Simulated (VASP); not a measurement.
VASP input:

KPOINTS:
```
Automatic mesh
0
Gamma
6 6 6
0 0 0
```

INCAR:
```
SYSTEM = HgS
PREC = Accurate
ENCUT = 400
EDIFF = 1E-6
NELM = 100
ALGO = Normal
LREAL = .FALSE.
LASPH = .TRUE.
ISMEAR = 0
SIGMA = 0.05
GGA = PE
LMAXMIX = 6
LWAVE = .FALSE.
LCHARG = .FALSE.
ISIF = 2
```

File POSCAR:
```
HgS
1
    0.0000000000     2.9250000000     2.9250000000
    2.9250000000     0.0000000000     2.9250000000
    2.9250000000     2.9250000000     0.0000000000
Hg S
1 1
Cartesian
  0.0000000000   0.0000000000   0.0000000000
  0.2500000000   0.2500000000   0.2500000000
```

POTCAR, in this order: Hg S (PBE.64 set). Program: vasp_std.

What happens when VASP runs on this input?

There is a fault: fractional coordinates stand under the word Cartesian. The run ends without an error. Against the sound run, the energy per atom (σ→0) increases by 553.168 eV/atom; the pressure increases by 2274.29 GPa; the band gap goes up by 2.99 eV.

### standard output
```
 POSCAR found type information on POSCAR HgS
 POSCAR found :  2 types and       2 ions
 Reading from existing POTCAR
 Reading from existing POTCAR
 LDA part: xc-table for (Slater+PW92), standard interpolation

 -----------------------------------------------------------------------------
|                                                                             |
|           W    W    AA    RRRRR   N    N  II  N    N   GGGG   !!!           |
|           W    W   A  A   R    R  NN   N  II  NN   N  G    G  !!!           |
|           W    W  A    A  R    R  N N  N  II  N N  N  G       !!!           |
|           W WW W  AAAAAA  RRRRR   N  N N  II  N  N N  G  GGG   !            |
|           WW  WW  A    A  R   R   N   NN  II  N   NN  G    G                |
|           W    W  A    A  R    R  N    N  II  N    N   GGGG   !!!           |
|                                                                             |
|     The distance between some ions is very small. Please check the          |
|     nearest-neighbor list in the OUTCAR file.                               |
|     I HOPE YOU KNOW WHAT YOU ARE DOING!                                     |
|                                                                             |
 -----------------------------------------------------------------------------

 POSCAR, INCAR and KPOINTS ok, starting setup
 WAVECAR not read
 entering main loop
       N       E                     dE             d eps       ncg     rms          rms(c)
DAV:   1     0.121256224891E+04    0.12126E+04   -0.11070E+04   935   0.114E+03
DAV:   2     0.109590815293E+04   -0.11665E+03   -0.11340E+03   962   0.338E+02
DAV:   3     0.108954073511E+04   -0.63674E+01   -0.63200E+01  1188   0.723E+01
DAV:   4     0.108929561667E+04   -0.24512E+00   -0.24466E+00  1132   0.132E+01
DAV:   5     0.108928941964E+04   -0.61970E-02   -0.61965E-02  1195   0.173E+00    0.245E+03
DAV:   6     0.109790969768E+04    0.86203E+01   -0.30192E+00   902   0.240E+01    0.140E+03
DAV:   7     0.110180234714E+04    0.38926E+01   -0.44176E+00   972   0.285E+01    0.812E+01
DAV:   8     0.110183899333E+04    0.36646E-01   -0.65409E-01  1050   0.761E+00    0.168E+01
DAV:   9     0.110184065129E+04    0.16580E-02   -0.45255E-02  1174   0.169E+00    0.735E+00
DAV:  10     0.110184092076E+04    0.26947E-03   -0.65968E-03  1214   0.603E-01    0.652E+00
DAV:  11     0.110184116840E+04    0.24764E-03   -0.13288E-03   967   0.251E-01    0.106E+00
DAV:  12     0.110184116589E+04   -0.25132E-05   -0.96521E-05  1077   0.896E-02    0.103E+00
DAV:  13     0.110184117166E+04    0.57747E-05   -0.20151E-05  1137   0.381E-02    0.277E-01
DAV:  14     0.110184117024E+04   -0.14161E-05   -0.69431E-06  1005   0.200E-02    0.124E-01
DAV:  15     0.110184117054E+04    0.29756E-06   -0.61469E-07   595   0.548E-03
   1 F= 0.11018412E+04 E0= 0.11018412E+04  d E =-.643706E-12
```

**OUTCAR**
```
------------------------ aborting loop because EDIFF is reached ----------------------------------------
  FORCE on cell =-STRESS in cart. coord.  units (eV):
  Direction    XX          YY          ZZ          XY          YZ          ZX
  --------------------------------------------------------------------------------------
  Total      711.9324592    711.9324592    711.9324592    710.1316363    710.1316363    710.1316363
  in kB    22789.8658988  22789.8658988  22789.8658988  22732.2192610  22732.2192610  22732.2192610
  external PRESSURE =   22789.8658988 kB  Pullay stress =       0.0000000 kB
  volume of cell :       50.05
      direct lattice vectors                 reciprocal lattice vectors
     0.000000000  2.925000000  2.925000000    -0.170940171  0.170940171  0.170940171
     2.925000000  0.000000000  2.925000000     0.170940171 -0.170940171  0.170940171
     2.925000000  2.925000000  0.000000000     0.170940171  0.170940171 -0.170940171
  FREE ENERGIE OF THE ION-ELECTRON SYSTEM (eV)
  ---------------------------------------------------
  free  energy   TOTEN  =      1101.8411705421 eV

  energy  without entropy=     1101.8411705421  energy(sigma->0) =     1101.84117054
```
(Selected blocks of OUTCAR.)

To mend it, correct POSCAR.
### POSCAR
```
HgS
1
    0.0000000000     2.9250000000     2.9250000000
    2.9250000000     0.0000000000     2.9250000000
    2.9250000000     2.9250000000     0.0000000000
Hg S
1 1
Direct
  0.0000000000   0.0000000000   0.0000000000
  0.2500000000   0.2500000000   0.2500000000
```
The mended run (PBE GGA, plane waves, VASP's PBE PAW potentials (set 64)) converges, and its OSZICAR ends with
```
   1 F= -.44950736E+01 E0= -.44948950E+01  d E =-.357089E-03
```

The compound is HgS in the zinc blende structure, metacinnabar; cinnabar is the stable form. The cell was not relaxed at this level, atoms are displaced from their ideal sites.
